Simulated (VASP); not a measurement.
# NbW (Fm-3m) in VASP: single point with PBE-based screened hybrid with 25 % exact exchange

Aim: the single point of NbW with PBE-based screened hybrid with 25 % exact exchange.

All numbers are computed with VASP 6.6.1; they aren't measurements. Logs are shortened: lines on timing, memory, paths and dates and some standing lists are left out, and cuts for length are marked.

## 1. The cell of the first run

The structure is cubic, space group Fm-3m (No. 225). Conventional cell: a = 5.311 Å, b = 5.311 Å, c = 5.311 Å, α = 90.00°, β = 90.00°, γ = 90.00°. Nb (site symmetry m-3m) has 6 W at 2.66 Å within 3.5 Å. Within 3.5 Å of W (site symmetry m-3m) lie 6 Nb at 2.66 Å.

## 2. Single point, PBE-based screened hybrid with 25 % exact exchange

Contents of POSCAR:

```
NbW
1.0
    0.0000000000      2.6554584729      2.6554584729
    2.6554584729      0.0000000000      2.6554584729
    2.6554584729      2.6554584729      0.0000000000
Nb W
1 1
Direct
    0.0000000000      0.0000000000      0.0000000000
    0.5000000000      0.5000000000      0.5000000000
```

Contents of INCAR.step1:

```
SYSTEM = NbW
PREC = Accurate
ENCUT = 520
EDIFF = 1E-5
ISMEAR = -1
SIGMA = 0.05
LREAL = .FALSE.
LASPH = .TRUE.
NELM = 100
ALGO = Normal
ISIF = 2
LWAVE = .TRUE.
LCHARG = .FALSE.
NBANDS = 20
GGA = PE
```

Contents of INCAR.step2:

```
SYSTEM = NbW
PREC = Accurate
ENCUT = 520
EDIFF = 1E-6
ISMEAR = -1
SIGMA = 0.05
LREAL = .FALSE.
LASPH = .TRUE.
NELM = 100
ALGO = Normal
ISIF = 2
LWAVE = .FALSE.
LCHARG = .FALSE.
GGA = PE
LHFCALC = .TRUE.
AEXX = 0.25
HFSCREEN = 0.3
PRECFOCK = Normal
NBANDS = 20
ISTART = 1
```

Contents of KPOINTS:

```
regular mesh
0
G
  5 5 5
  0 0 0
```

Potentials or basis: VASP PAW PBE potentials, release 64 (Nb_sv, W_sv).

Launch:

```
> cat potpaw_PBE.64/Nb_sv/POTCAR potpaw_PBE.64/W_sv/POTCAR > POTCAR
> cp INCAR.step1 INCAR
> mpirun -np 1 vasp_std > vasp.out
> cp INCAR.step2 INCAR
> mpirun -np 1 vasp_std > vasp.out
```

OUTCAR:

```text
SYSTEM = NbW
   PREC = Accurate
   ENCUT = 520
   EDIFF = 1E-6
   ISMEAR = -1
   LREAL = .FALSE.
   LASPH = .TRUE.
   NELM = 100
   ISIF = 2
   GGA = PE
   LHFCALC = .TRUE.
   AEXX = 0.25
   HFSCREEN = 0.3
   PRECFOCK = Normal
   ISTART = 1

 ion  position               nearest neighbor table
   1  0.000  0.000  0.000-   2 2.66   2 2.66   2 2.66   2 2.66   2 2.66   2 2.66
   2  0.500  0.500  0.500-   1 2.66   1 2.66   1 2.66   1 2.66   1 2.66   1 2.66

  LATTYP: Found a face centered cubic cell.
 ALAT       =     5.3109169458

  Lattice vectors:

 A1 = (   0.0000000000,   2.6554584729,   2.6554584729)
 A2 = (   2.6554584729,   0.0000000000,   2.6554584729)
 A3 = (   2.6554584729,   2.6554584729,   0.0000000000)

Analysis of symmetry for initial positions (statically):
=====================================================================
 Subroutine PRICEL returns:
 Original cell was already a primitive cell.

 Routine SETGRP: Setting up the symmetry group for a
 face centered cubic supercell.

 Subroutine GETGRP returns: Found 48 space group operations
 (whereof 48 operations were pure point group operations)
 out of a pool of 48 trial point group operations.

The static configuration has the point symmetry O_h .

Analysis of symmetry for dynamics (positions and initial velocities):
=====================================================================
 Subroutine PRICEL returns:
 Original cell was already a primitive cell.

 Routine SETGRP: Setting up the symmetry group for a
 face centered cubic supercell.

 Subroutine GETGRP returns: Found 48 space group operations
 (whereof 48 operations were pure point group operations)
 out of a pool of 48 trial point group operations.

The dynamic configuration has the point symmetry O_h .

 Subroutine INISYM returns: Found 48 space group operations
 (whereof 48 operations are pure point group operations),
 and found     1 'primitive' translations

----------------------------------------------------------------------------------------

                                     Primitive cell

  volume of cell :      37.4497

  direct lattice vectors                    reciprocal lattice vectors
     0.000000000  2.655458473  2.655458473    -0.188291402  0.188291402  0.188291402
[... 71 lines left out ...]
   EDIFF  = 0.1E-05   stopping-criterion for ELM
   LREAL  =      F    real-space projection
   EDIFFG = 0.1E-04   stopping-criterion for IOM
   NSW    =      0    number of steps for IOM
   IBRION =     -1    ionic relax: 0-MD 1-quasi-New 2-CG
   NFREE  =      0    steps in history (QN), initial steepest desc. (CG)
   ISIF   =      2    stress and relaxation
   ISYM   =      3    0-nonsym 1-usesym 2-fastsym
   POTIM  = 0.5000    time-step for ionic-motion
   TEBEG  =    0.0;   TEEND  =   0.0 temperature during run
   PSTRESS=    0.0 pullay stress
   NELECT =      27.0000    total number of electrons
   NUPDOWN=      -1.0000    fix difference up-down
   EMIN   =  10.00;   EMAX   =-10.00  energy-range for DOS
   EFERMI =   0.00;   METHOD = LEGACY
   ISMEAR =    -1;   SIGMA  =   0.05  broadening in eV -4-tet -1-fermi 0-gaus
   EFERMI_NEDOS =   21; number of points for ismear=-14 and -15
   IALGO  =     38    algorithm
   IMIX   =      1    mixing-type and parameters
     AMIX     =   0.40;   BMIX     =  1.00
     AMIX_MAG =   1.60;   BMIX_MAG =  1.00
  volume/ion in A,a.u.               =      18.72       126.36
  Fermi-wavevector in a.u.,A,eV,Ry     =   1.467957  2.774036 29.319151  2.154897
  Thomas-Fermi vector in A             =   2.583512
   LORBIT       =      0    0 simple, 1 ext, 2 COOP (PROOUT), +10 PAW based schemes
   GGA     = PE    functional components
   LHFCALC =     T    Hartree Fock is set to
   PRECFOCK=normal    Normal, Fast or Accurate (Low or Medium for compatibility)
   ENCUT4O =  -1.0   cutoff for four orbital integrals eV
   NKREDX  =     1    reduce k-point grid by
   NKREDY  =     1    reduce k-point grid by
   NKREDZ  =     1    reduce k-point grid by
   AEXX    =    0.2500 exact exchange contribution
   HFSCREEN=    0.3000 screening length (either q_TF or 0.3 A-1)
   HFSCREENC=   0.3000 screening length for correlation (either q_TF or 0.3 A-1)
   ENCUTFOCK=  -1.0 apply spherical cutoff to Coloumb kernel
   IVDW    =     0    specifies the selected vdW correction
   LEPSILON=     F    determine dielectric tensor
   LRPA    =     F    only Hartree local field effects (RPA)
 non-spin polarized calculation
  energy-cutoff  :      520.00
  volume of cell :       37.45
 maximum number of plane-waves:      1025
  NGX = 24; NGY = 24; NGZ = 24

 number of electron      26.9999998 magnetization

 Free energy of the ion-electron system (eV)
  ---------------------------------------------------
  ext. energy  EPLUGINS =         0.00000000
  ---------------------------------------------------
  free energy    TOTEN  =       -23.51737465 eV

  energy without entropy =      -23.50914522  energy(sigma->0) =      -23.51325993

 E-fermi :   9.7368     XC(G=0): -10.2985

 val. band max:        9.3997038595   @ k =   0.4000   0.2000   0.0000
 cond. band min:       9.8246463806   @ k =  -0.4000   0.2000   0.0000
 fundamental gap:      0.4249425211
 Fermi energy:         9.7367648097

 k-point     1 :       0.0000    0.0000    0.0000
  band No.  band energies     occupation
      1     -67.8319      2.00000
      2     -48.5300      2.00000
      3     -30.6425      2.00000
      4     -30.6425      2.00000
      5     -30.6425      2.00000
      6     -23.1375      2.00000
[... 219 lines left out ...]
     19      14.5146      0.00000
     20      15.9651      0.00000

------------------------ aborting loop because EDIFF is reached ----------------------------------------

  FORCE on cell =-STRESS in cart. coord.  units (eV):
  Direction    XX          YY          ZZ          XY          YZ          ZX
  --------------------------------------------------------------------------------------
  -------------------------------------------------------------------------------------
  Total       -0.0570096     -0.0570096     -0.0570096      0.0000000      0.0000000     -0.0000000
  in kB       -2.4389918     -2.4389918     -2.4389918      0.0000000      0.0000000     -0.0000000
  external PRESSURE =      -2.4389918 kB  Pullay stress =       0.0000000 kB

 VOLUME and BASIS-vectors are now :
 -----------------------------------------------------------------------------
  energy-cutoff  :      520.00
  volume of cell :       37.45
      direct lattice vectors                 reciprocal lattice vectors
     0.000000000  2.655458473  2.655458473    -0.188291402  0.188291402  0.188291402
     2.655458473  0.000000000  2.655458473     0.188291402 -0.188291402  0.188291402
     2.655458473  2.655458473  0.000000000     0.188291402  0.188291402 -0.188291402

 POSITION                                       TOTAL-FORCE (eV/Angst)
 -----------------------------------------------------------------------------------
      0.00000      0.00000      0.00000         0.000000      0.000000      0.000000
      2.65546      2.65546      2.65546        -0.000000     -0.000000     -0.000000
 -----------------------------------------------------------------------------------
    total drift:                                0.000000      0.000001     -0.000000

  FREE ENERGIE OF THE ION-ELECTRON SYSTEM (eV)
  ---------------------------------------------------
  free  energy   TOTEN  =       -23.5173746487 eV

  energy  without entropy=      -23.5091452183  energy(sigma->0) =      -23.51325993
```

OUTCAR.step1:

```text
SYSTEM = NbW
   PREC = Accurate
   ENCUT = 520
   EDIFF = 1E-5
   ISMEAR = -1
   LREAL = .FALSE.
[... 434 lines left out ...]
      0.00000      0.00000      0.00000        -0.000000      0.000000     -0.000000
      2.65546      2.65546      2.65546         0.000000     -0.000000      0.000000
 -----------------------------------------------------------------------------------
    total drift:                                0.000000      0.000000      0.000000

  FREE ENERGIE OF THE ION-ELECTRON SYSTEM (eV)
  ---------------------------------------------------
  free  energy   TOTEN  =       -20.8367682646 eV

  energy  without entropy=      -20.8232202587  energy(sigma->0) =      -20.82999426
```

It took 52 min on 1 thread of Intel Xeon Platinum 8259CL at 2.50GHz (Skylake/Cascade Lake), shared host; peak memory 0.3 GiB.

What came out:

* Free energy: -23.5174 eV
* Pressure: -0.2 GPa
* Band gap on the k mesh: zero (an odd number of electrons rules out a gap without spin polarisation)

Caveat: the k points lie up to 0.41 Å⁻¹ apart, too coarse for converged energies and pressures of a metal; the PAW data sets were made with another functional, which shifts forces and pressure a little; spin-orbit coupling is left out, which moves the levels of the heavy elements.

The gap in the log of VASP goes by the Fermi energy; the results here count the filled bands.